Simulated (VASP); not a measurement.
VASP runs on ScAs (space group Fm-3m) share one base input (PBE GGA, plane waves, VASP's PBE PAW potentials (set 64)) and change the settings named in each case.

**POSCAR**
```
ScAs
2.7411250
  0.0000000000   1.0000000000   1.0000000000
  1.0000000000   0.0000000000   1.0000000000
  1.0000000000   1.0000000000   0.0000000000
Sc As
1 1
Cartesian
  0.0000000000   0.0000000000   0.0000000000
  1.0000000000   1.0000000000   1.0000000000
```

INCAR:
```
! general
SYSTEM  = ScAs
PREC    = Accurate
ENCUT   = 400
LREAL   = .False.
LASPH   = .True.

! electronic loop
EDIFF   = 1E-6
NELM    = 100
ALGO    = Normal
LMAXMIX = 4

! smearing
ISMEAR  = 1
SIGMA   = 0.1

! functional
GGA     = PE

! ions
ISIF    = 2

! output
LWAVE   = .False.
LCHARG  = .False.
```

### KPOINTS
```
kpoints
0
gamma
 10 10 10
```

POTCAR, in this order: Sc_sv As (PBE.64 set). Program: vasp_std.

```tsv
change	E(σ→0) (eV/atom)	−TS (eV)
base run	-6.8329	-0.0008
ISMEAR = 0, NELECT = 15.5, SIGMA = 0.05	-7.8876	-0.0026
ISMEAR = 0, NELECT = 15.9, SIGMA = 0.05	-7.0654	-0.0013
ISMEAR = 0, NELECT = 15.98, SIGMA = 0.05	-6.8821	-0.0005
ISMEAR = 0, NELECT = 16.02, SIGMA = 0.05	-6.7834	-0.0011
ISMEAR = 0, NELECT = 16.1, SIGMA = 0.05	-6.5829	-0.0007
ISMEAR = 0, NELECT = 16.5, SIGMA = 0.05	-5.4645	-0.0016
```
 Charged cells carry a uniform compensating background. Their total energies depend on the arbitrary zero of the average potential, so the fall in energy as electrons are removed doesn't mean that the charged crystal is more stable. On either side of neutrality, −TS is largest in size at the strongest doping. Its smaller changes near neutrality aren't smooth and shouldn't be read as a trend: at this narrow smearing they can hang on which few k-points of the 10×10×10 mesh lie near the Fermi level, and the base run uses another smearing scheme and width.

Left out are runs that ran out of time, are held back, or changed the cell or the kind of run, fixed moments of cells without a moment, rows past the twelfth, gaps on odd meshes, pressures of charged cells and columns that move by less than the noise.

The structure comes from a computed database's ScAs entry (Fm-3m); how it stands against other phases isn't given here. The cell was not relaxed at this level.
